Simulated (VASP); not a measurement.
All values below come from PBEsol GGA, VASP's PBE PAW potentials (set 64) (plane waves; VASP).

Input for VASP

INCAR:
```
ALGO  =  Normal
EDIFF  =  1E-7
ENCUT  =  530
GGA  =  PS
IBRION  =  6
ISIF  =  3
ISMEAR  =  1
LASPH  =  T
LCHARG  =  F
LMAXMIX  =  6
LREAL  =  F
LWAVE  =  F
NELM  =  100
NFREE  =  2
NSW  =  1
POTIM  =  0.015
PREC  =  Accurate
SIGMA  =  0.1
SYSTEM  =  HgSe
```

File POSCAR:
```
HgSe
1
    0.0000000000     3.0716953938     3.0716953938
    3.0716953938     0.0000000000     3.0716953938
    3.0716953938     3.0716953938     0.0000000000
Hg Se
1 1
Direct
  0.0000000000   0.0000000000   0.0000000000
  0.2500000000   0.2500000000   0.2500000000
```

### KPOINTS
```
Automatic mesh
0
Gamma
9 9 9
0 0 0
```

POTCAR, in this order: Hg Se (PBE.64 set). Program: vasp_std.

The resulting files:

**OUTCAR**
```
 ion  position               nearest neighbor table
   1  0.000  0.000  0.000-   2 2.66   2 2.66   2 2.66   2 2.66
   2  0.250  0.250  0.250-   1 2.66   1 2.66   1 2.66   1 2.66
  LATTYP: Found a face centered cubic cell.
 ALAT       =     6.1433907876
 Subroutine PRICEL returns:
 Original cell was already a primitive cell.
 Subroutine GETGRP returns: Found 24 space group operations
The static configuration has the point symmetry T_d .
The dynamic configuration has the point symmetry T_d .
 Subroutine INISYM returns: Found 24 space group operations
 Subroutine IBZKPT returns following result:
 Found     35 irreducible k-points:

 Following reciprocal coordinates:
            Coordinates               Weight
  0.000000  0.000000  0.000000      1.000000
  0.111111  0.000000  0.000000      8.000000
  0.222222  0.000000  0.000000      8.000000
  0.333333  0.000000  0.000000      8.000000
  0.444444  0.000000  0.000000      8.000000
  0.111111  0.111111  0.000000      6.000000
  0.222222  0.111111  0.000000     24.000000
  0.333333  0.111111  0.000000     24.000000
  0.444444  0.111111  0.000000     24.000000
 -0.444444  0.111111  0.000000     24.000000
 -0.333333  0.111111  0.000000     24.000000
 -0.222222  0.111111  0.000000     24.000000
 -0.111111  0.111111  0.000000     12.000000
  0.222222  0.222222  0.000000      6.000000
  0.333333  0.222222  0.000000     24.000000
  0.444444  0.222222  0.000000     24.000000
 -0.444444  0.222222  0.000000     24.000000
 -0.333333  0.222222  0.000000     24.000000
 -0.222222  0.222222  0.000000     12.000000
  0.333333  0.333333  0.000000      6.000000
  0.444444  0.333333  0.000000     24.000000
 -0.444444  0.333333  0.000000     24.000000
 -0.333333  0.333333  0.000000     12.000000
  0.444444  0.444444  0.000000      6.000000
...
```

### OUTCAR
```


   1 f  =    3.764197 THz    23.651145 2PiTHz  125.560086 cm-1    15.567460 meV

   2 f  =    3.764197 THz    23.651145 2PiTHz  125.560086 cm-1    15.567460 meV

   3 f  =    3.764197 THz    23.651145 2PiTHz  125.560086 cm-1    15.567460 meV

   4 f/i=    0.000032 THz     0.000200 2PiTHz    0.001060 cm-1     0.000131 meV

   5 f/i=    0.000032 THz     0.000200 2PiTHz    0.001060 cm-1     0.000131 meV

   6 f/i=    0.000032 THz     0.000200 2PiTHz    0.001060 cm-1     0.000131 meV

 ELASTIC MODULI CONTR FROM IONIC RELAXATION (kBar)
 Direction    XX          YY          ZZ          XY          YZ          ZX
 --------------------------------------------------------------------------------
 XX          -0.0000      0.0000      0.0000     -0.0000      0.0000     -0.0000
 YY           0.0000     -0.0000     -0.0000     -0.0000     -0.0000     -0.0000
 ZZ           0.0000     -0.0000     -0.0000      0.0000     -0.0000     -0.0000
 XY          -0.0000     -0.0000      0.0000   -198.2874      0.0000      0.0000
 YZ           0.0000     -0.0000     -0.0000      0.0000   -198.2874      0.0000
 ZX          -0.0000     -0.0000     -0.0000      0.0000      0.0000   -198.2874
 --------------------------------------------------------------------------------

 TOTAL ELASTIC MODULI (kBar)
 Direction    XX          YY          ZZ          XY          YZ          ZX
 --------------------------------------------------------------------------------
 XX         614.2853    468.1577    468.1577     -0.0000      0.0000     -0.0000
 YY         468.1577    614.2853    468.1577     -0.0000     -0.0000     -0.0000
 ZZ         468.1577    468.1577    614.2853      0.0000     -0.0000     -0.0000
 XY          -0.0000     -0.0000      0.0000    220.8882      0.0000      0.0000
 YZ           0.0000     -0.0000     -0.0000      0.0000    220.8882      0.0000
 ZX          -0.0000     -0.0000     -0.0000      0.0000      0.0000    220.8882
 --------------------------------------------------------------------------------
```
(Selected blocks of OUTCAR.)

Finite-difference elastic constants of metals are sensitive to mesh and smearing; shear constants can be off by tens of GPa.

The compound is HgSe in the zinc blende structure. It was relaxed first.
